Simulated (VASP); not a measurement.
```yaml
crystal:
  lattice:
    - [-1.48909, 1.48909, 1.48909]
    - [1.48909, -1.48909, 1.48909]
    - [1.48909, 1.48909, -1.48909]
  atoms:
    - { symbol: V, position: [0.00000, 0.00000, 0.00000] }
```

The numbers are results of r2SCAN meta-GGA, VASP's PBE PAW potentials (set 64) (plane waves; VASP), not measurements. Settings: 480 eV cut-off, 20×20×20 Γ-centred mesh, first-order Methfessel-Paxton smearing of 0.10 eV, potentials V_sv.

Each row applies one change to this cell, which was relaxed at other settings and keeps the small stress of the first row; at a fixed cut-off the stress holds a Pulay part, so it need not integrate to ΔE exactly. Stress is in GPa, positive when the cell is compressed.

```
change                             ΔE (meV/atom)    σxx    σyy    σzz  largest shear component, with its sign (GPa)  largest force (eV/Å)
---------------------------------  -------------  -----  -----  -----  --------------------------------------------  --------------------
none                                         0.0   1.27   1.27   1.27                                          0.00                 0.000
uniaxial strain of +0.5 % along z           -0.3   0.53   0.53  -0.20                                          0.00                 0.000
uniaxial strain of -0.5 % along z            1.0   2.03   2.03   2.80                                          0.00                 0.000
uniaxial strain of +1.0 % along z           -0.1  -0.19  -0.19  -1.63                                          0.00                 0.000
uniaxial strain of -1.0 % along z            2.5   2.81   2.81   4.37                                          0.00                 0.000
uniaxial strain of +1.5 % along z            0.7  -0.89  -0.89  -3.01                                          0.00                 0.000
uniaxial strain of -1.5 % along z            4.8   3.62   3.62   5.98                                          0.00                 0.000
uniaxial strain of +2.0 % along z              …      …      …      …                                             …                     …
uniaxial strain of -2.0 % along z            7.7   4.46   4.46   7.61                                          0.00                 0.000
uniaxial strain of +2.5 % along z            4.0  -2.28  -2.28  -5.60                                          0.00                 0.000
uniaxial strain of -2.5 % along z           11.3   5.35   5.35   9.26                                          0.00                 0.000
uniaxial strain of +3.0 % along z              …      …      …      …                                             …                     …
uniaxial strain of -3.0 % along z           15.5   6.29   6.29  10.92                                          0.00                 0.000
```

Question: Complete the blanks.

Answer: 
- uniaxial strain of +2.0 % along z, ΔE (meV/atom): 2.1
- uniaxial strain of +2.0 % along z, σxx: -1.59
- uniaxial strain of +2.0 % along z, σyy: -1.59
- uniaxial strain of +2.0 % along z, σzz: -4.33
- uniaxial strain of +2.0 % along z, largest shear component, with its sign (GPa): 0.00
- uniaxial strain of +2.0 % along z, largest force (eV/Å): 0.000
- uniaxial strain of +3.0 % along z, ΔE (meV/atom): 6.5
- uniaxial strain of +3.0 % along z, σxx: -2.97
- uniaxial strain of +3.0 % along z, σyy: -2.97
- uniaxial strain of +3.0 % along z, σzz: -6.80
- uniaxial strain of +3.0 % along z, largest shear component, with its sign (GPa): 0.00
- uniaxial strain of +3.0 % along z, largest force (eV/Å): 0.000

Failed runs are left out, and for metals the shear rows, which the mesh's noise covers.

The compound is V in the bcc structure. The run is not spin-polarised, so no magnetic state was tried.
